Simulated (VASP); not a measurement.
All values below come from PBE GGA, VASP's PBE PAW potentials (set 64) (plane waves; VASP).

Input for VASP

### INCAR
```
SYSTEM = Mg2Si
PREC = Accurate
ENCUT = 480
EDIFF = 1E-7
NELM = 100
ALGO = Normal
LREAL = .FALSE.
LASPH = .TRUE.
ISMEAR = 0
SIGMA = 0.05
GGA = PE
LWAVE = .FALSE.
LCHARG = .FALSE.
ISIF = 2
```

KPOINTS:
```
Automatic mesh
0
Gamma
6 6 6
0 0 0
```

File POSCAR:
```
Mg2Si
1
    0.0000000000     3.1481740971     3.1481740971
    3.1481740971     0.0000000000     3.1481740971
    3.1481740971     3.1481740971     0.0000000000
Mg Si
2 1
Direct
  0.2500000000   0.2500000000   0.2500000000
  0.7500000000   0.7500000000   0.7500000000
  1.0000000000   1.0000000000   0.0000000000
```

POTCAR, in this order: Mg Si (PBE.64 set). Program: vasp_std.

Output of the run:

**OUTCAR**
```
 ion  position               nearest neighbor table
   1  0.250  0.250  0.250-   3 2.73   3 2.73   3 2.73   3 2.73   2 3.15   2 3.15   2 3.15   2 3.15
                             2 3.15   2 3.15
   2  0.750  0.750  0.750-   3 2.73   3 2.73   3 2.73   3 2.73   1 3.15   1 3.15   1 3.15   1 3.15
                             1 3.15   1 3.15
   3  0.000  0.000  0.000-   2 2.73   2 2.73   2 2.73   1 2.73   2 2.73   1 2.73   1 2.73   1 2.73
  LATTYP: Found a face centered cubic cell.
 ALAT       =     6.2963481942
 Subroutine PRICEL returns:
 Original cell was already a primitive cell.
 Subroutine GETGRP returns: Found 48 space group operations
The static configuration has the point symmetry O_h .
The dynamic configuration has the point symmetry O_h .
 Subroutine INISYM returns: Found 48 space group operations
 Subroutine IBZKPT returns following result:
 Found     16 irreducible k-points:

 Following reciprocal coordinates:
            Coordinates               Weight
  0.000000  0.000000  0.000000      1.000000
  0.166667  0.000000  0.000000      8.000000
  0.333333  0.000000  0.000000      8.000000
  0.500000  0.000000  0.000000      4.000000
  0.166667  0.166667  0.000000      6.000000
  0.333333  0.166667  0.000000     24.000000
...
```

**OSZICAR**
```
       N       E                     dE             d eps       ncg     rms          rms(c)
DAV:   1     0.481212803949E+01    0.48121E+01   -0.26930E+03   256   0.677E+02
DAV:   2    -0.906077312182E+01   -0.13873E+02   -0.13486E+02   352   0.631E+01
DAV:   3    -0.944928249559E+01   -0.38851E+00   -0.38815E+00   328   0.108E+01
DAV:   4    -0.945101852409E+01   -0.17360E-02   -0.17360E-02   416   0.849E-01
DAV:   5    -0.945102582613E+01   -0.73020E-05   -0.73020E-05   312   0.332E-02    0.357E+00
DAV:   6    -0.895714057150E+01    0.49389E+00   -0.12107E+00   264   0.463E+00    0.203E+00
DAV:   7    -0.888568367706E+01    0.71457E-01   -0.40970E-01   312   0.289E+00    0.937E-01
DAV:   8    -0.888565508827E+01    0.28589E-04   -0.10821E-02   288   0.770E-01    0.229E-01
DAV:   9    -0.888565051539E+01    0.45729E-05   -0.14768E-04   360   0.910E-02    0.159E-01
DAV:  10    -0.888573052910E+01   -0.80014E-04   -0.18676E-04   296   0.812E-02    0.668E-02
DAV:  11    -0.888572560962E+01    0.49195E-05   -0.73098E-06   288   0.147E-02    0.354E-02
DAV:  12    -0.888572404477E+01    0.15649E-05   -0.10653E-05   272   0.156E-02    0.429E-03
DAV:  13    -0.888572413991E+01   -0.95142E-07   -0.34574E-07   360   0.381E-03
   1 F= -.88857241E+01 E0= -.88857017E+01  d E =-.447909E-04
```

**OUTCAR**
```
------------------------ aborting loop because EDIFF is reached ----------------------------------------
  FORCE on cell =-STRESS in cart. coord.  units (eV):
  Direction    XX          YY          ZZ          XY          YZ          ZX
  --------------------------------------------------------------------------------------
  Total        0.6753821      0.6753821      0.6753821     -0.0000000     -0.0000000      0.0000000
  in kB       17.3401922     17.3401922     17.3401922     -0.0000000     -0.0000000      0.0000000
  external PRESSURE =      17.3401922 kB  Pullay stress =       0.0000000 kB
  volume of cell :       62.40
      direct lattice vectors                 reciprocal lattice vectors
     0.000000000  3.148174097  3.148174097    -0.158822220  0.158822220  0.158822220
     3.148174097  0.000000000  3.148174097     0.158822220 -0.158822220  0.158822220
     3.148174097  3.148174097  0.000000000     0.158822220  0.158822220 -0.158822220
  FREE ENERGIE OF THE ION-ELECTRON SYSTEM (eV)
  ---------------------------------------------------
  free  energy   TOTEN  =        -8.8857241399 eV

  energy  without entropy=       -8.8856793490  energy(sigma->0) =       -8.88570174
```
(Selected blocks of OUTCAR.)

**OUTCAR**
```
 val. band max:        3.7667404612   @ k =   0.0000   0.0000   0.0000

 cond. band min:       3.9359116570   @ k =   0.5000   0.5000   0.0000


 Fermi energy:         3.8513260471

 k-point     1 :       0.0000    0.0000    0.0000
  band No.  band energies     occupation
      1      -5.4592      2.00000
      2       3.7667      1.98326
      3       3.7667      1.98326
      4       3.7667      1.98326
      5       5.7969      0.00000
      6       6.3649      0.00000
      7       6.3649      0.00000
      8       6.3649      0.00000

 k-point     2 :       0.1667    0.0000    0.0000
  band No.  band energies     occupation
      1      -5.2056      2.00000
      2       2.0500      2.00000
      3       3.5160      2.00000
      4       3.5160      2.00000
      5       5.7842      0.00000
      6       6.7742      0.00000
      7       6.7742      0.00000
      8       7.7060      0.00000

 k-point     3 :       0.3333    0.0000    0.0000
  band No.  band energies     occupation
      1      -4.5271      2.00000
      2      -0.0374      2.00000
      3       3.1803      2.00000
      4       3.1803      2.00000
      5       5.3047      0.00000
      6       6.6001      0.00000
      7       6.6001      0.00000
      8       9.0491      0.00000

 k-point     4 :       0.5000    0.0000    0.0000
  band No.  band energies     occupation
      1      -3.9856      2.00000
      2      -1.0757      2.00000
      3       3.0563      2.00000
      4       3.0563      2.00000
      5       5.1251      0.00000
      6       6.3282      0.00000
      7       6.3282      0.00000
      8       8.8359      0.00000

 k-point     5 :       0.1667    0.1667    0.0000
  band No.  band energies     occupation
      1      -5.1204      2.00000
      2       2.3093      2.00000
      3       2.9864      2.00000
      4       2.9864      2.00000
      5       5.5777      0.00000
      6       6.5709      0.00000
      7       7.6076      0.00000
...
```

The compound is Mg2Si in the antifluorite structure. This cell was strained or had an atom moved on purpose.
